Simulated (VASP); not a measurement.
Calculation: PBE GGA, VASP's PBE PAW potentials (set 64) (plane waves; VASP).

A VASP calculation is set up with these files.

### POSCAR
```
FeC
1.0
  3.4824640000   0.0000000000   0.0000000000
 -1.7412320000   3.0159020000   0.0000000000
  0.0000000000   0.0000000000   4.8537020000
Fe C
2 2
Cartesian
  0.0000000000   0.0000000000   0.0000000000
  0.0000000000   0.0000000000   2.4268510000
 -0.0000017412   2.0106023386   1.2134255000
  1.7412337412   1.0052996614   3.6402765000
```

File KPOINTS:
```
Automatic mesh
0
Gamma
7 7 4
0 0 0
```

### INCAR
```
# general
SYSTEM   =  FeC
PREC     =  Accurate
ENCUT    =  520   # plane-wave cut-off (eV)
LREAL    =  .False.
LASPH    =  .True.   # aspherical one-centre terms

# electronic loop
EDIFF    =  1E-6
NELM     =  100   # most electronic steps
ALGO     =  Normal   # blocked Davidson
IMIX     =  1
AMIX     =  0.1
BMIX     =  3.0
LMAXMIX  =  4

# smearing
ISMEAR   =  0   # Gaussian
SIGMA    =  0.05   # width (eV)

# functional
GGA      =  PE

# spin
ISPIN    =  2
MAGMOM   =  4.0 4.0 0.0 0.0

# ions
ISIF     =  2   # forces and stress, cell fixed

# output
LWAVE    =  .False.
LCHARG   =  .False.
LORBIT   =  10
```

POTCAR, in this order: Fe C (PBE.64 set). Program: vasp_std.

Q: Estimate the energy per atom (σ→0), cell moment, pressure, band gap (on the k-mesh).

A: 
The energy per atom (σ→0) is -7.186 eV/atom. The cell moment is 5.20 μB, the band gap (on the k-mesh) comes out as none (metal, semimetal or under 0.01 eV) and the pressure is -356.8 kbar.

OSZICAR:
```
...
DAV:  42    -0.287465643140E+02    0.74423E-04   -0.21286E-05  2344   0.484E-02    0.303E-01
DAV:  43    -0.287465115215E+02    0.52793E-04   -0.18502E-05  2304   0.452E-02    0.282E-01
DAV:  44    -0.287464756259E+02    0.35896E-04   -0.16166E-05  2340   0.421E-02    0.263E-01
DAV:  45    -0.287464528227E+02    0.22803E-04   -0.14096E-05  2352   0.392E-02    0.246E-01
DAV:  46    -0.287464400287E+02    0.12794E-04   -0.12149E-05  2360   0.364E-02    0.230E-01
DAV:  47    -0.287464348084E+02    0.52203E-05   -0.10712E-05  2356   0.340E-02    0.216E-01
DAV:  48    -0.287464352179E+02   -0.40949E-06   -0.92301E-06  2320   0.316E-02
   1 F= -.28746435E+02 E0= -.28744079E+02  d E =-.471144E-02  mag=     5.2012
```

The structure was generated: FeC was put into the NiAs type (P6_3/mmc), which need not be its known phase. The cell was not relaxed at this level. The electronic loop stopped on its energy criterion while the charge-density residual (last column, 0.216E-01 at step 47) was still falling slowly, so the moment and pressure may not be fully settled. The k-mesh is coarse (spacing up to 0.32 per Å, 2π included), so the numbers may not be converged in it. The run is one of a series of settings (AMIX = 0.1, BMIX = 3.0, IMIX = 1 against the base run), some of them coarse on purpose.
